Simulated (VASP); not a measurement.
Output of a VASP run:

### OSZICAR
```
       N       E                     dE             d eps       ncg     rms          rms(c)
DAV:   1     0.719985505692E+02    0.71999E+02   -0.82092E+03   270   0.198E+03
DAV:   2    -0.303086596068E-01   -0.72029E+02   -0.70087E+02   275   0.370E+02
DAV:   3    -0.854378862295E+01   -0.85135E+01   -0.84636E+01   330   0.936E+01
DAV:   4    -0.877285747987E+01   -0.22907E+00   -0.22903E+00   295   0.165E+01
DAV:   5    -0.877851309096E+01   -0.56556E-02   -0.56555E-02   351   0.266E+00    0.320E+00
DAV:   6    -0.835282051985E+01    0.42569E+00   -0.61469E-01   310   0.438E+00    0.167E+00
DAV:   7    -0.826948779550E+01    0.83333E-01   -0.29997E-01   315   0.384E+00    0.555E-01
DAV:   8    -0.827071631205E+01   -0.12285E-02   -0.20278E-02   300   0.239E+00    0.127E-01
DAV:   9    -0.827061856803E+01    0.97744E-04   -0.14983E-03   335   0.737E-01    0.266E-02
DAV:  10    -0.827064922764E+01   -0.30660E-04   -0.76205E-05   270   0.799E-02    0.119E-02
DAV:  11    -0.827066049029E+01   -0.11263E-04   -0.19361E-05   305   0.451E-02    0.331E-03
DAV:  12    -0.827066055632E+01   -0.66022E-07   -0.17840E-06   282   0.161E-02
   1 F= -.82706606E+01 E0= -.82706606E+01  d E =-.111184E-10
```

File OUTCAR:
```
------------------------ aborting loop because EDIFF is reached ----------------------------------------
  FORCE on cell =-STRESS in cart. coord.  units (eV):
  Direction    XX          YY          ZZ          XY          YZ          ZX
  --------------------------------------------------------------------------------------
  Total       -1.0486255     -1.0486255     -1.0486255     -0.0000000     -0.0000000      0.0000000
  in kB      -24.2710127    -24.2710127    -24.2710127     -0.0000000     -0.0000000      0.0000000
  external PRESSURE =     -24.2710127 kB  Pullay stress =       0.0000000 kB
  volume of cell :       69.22
      direct lattice vectors                 reciprocal lattice vectors
     0.000000000  3.258900000  3.258900000    -0.153426003  0.153426003  0.153426003
     3.258900000  0.000000000  3.258900000     0.153426003 -0.153426003  0.153426003
     3.258900000  3.258900000  0.000000000     0.153426003  0.153426003 -0.153426003
  FREE ENERGIE OF THE ION-ELECTRON SYSTEM (eV)
  ---------------------------------------------------
  free  energy   TOTEN  =        -8.2706605563 eV

  energy  without entropy=       -8.2706605563  energy(sigma->0) =       -8.27066056
```
(Selected blocks of OUTCAR.)

### POSCAR
```
Mg2Ge
1
    0.0000000000     3.2589000000     3.2589000000
    3.2589000000     0.0000000000     3.2589000000
    3.2589000000     3.2589000000     0.0000000000
Mg Ge
2 1
Direct
  0.2500000000   0.2500000000   0.2500000000
  0.7500000000   0.7500000000   0.7500000000
  0.0000000000   0.0000000000   0.0000000000
```

**Question.** Write an INCAR and KPOINTS that could have produced this output.

**Answer.** Several could match; the one computed here: the input of the run itself, PBE GGA, plane waves, VASP's PBE PAW potentials (set 64).

### INCAR
```
SYSTEM = Mg2Ge
PREC = Accurate
ENCUT = 425
EDIFF = 1E-6
NELM = 100
ALGO = Normal
LREAL = .FALSE.
LASPH = .TRUE.
ISMEAR = 0
SIGMA = 0.05
GGA = PE
LMAXMIX = 4
LWAVE = .FALSE.
LCHARG = .FALSE.
ISIF = 2
```

KPOINTS:
```
kpoints
0
G
 5 5 5
0 0 0
```

POTCAR, in this order: Mg Ge_d (PBE.64 set). Program: vasp_std.

The compound is Mg2Ge in the antifluorite structure. The cell was not relaxed at this level. The run is one of a series of settings (ENCUT = 425 against the base run), some of them coarse on purpose.
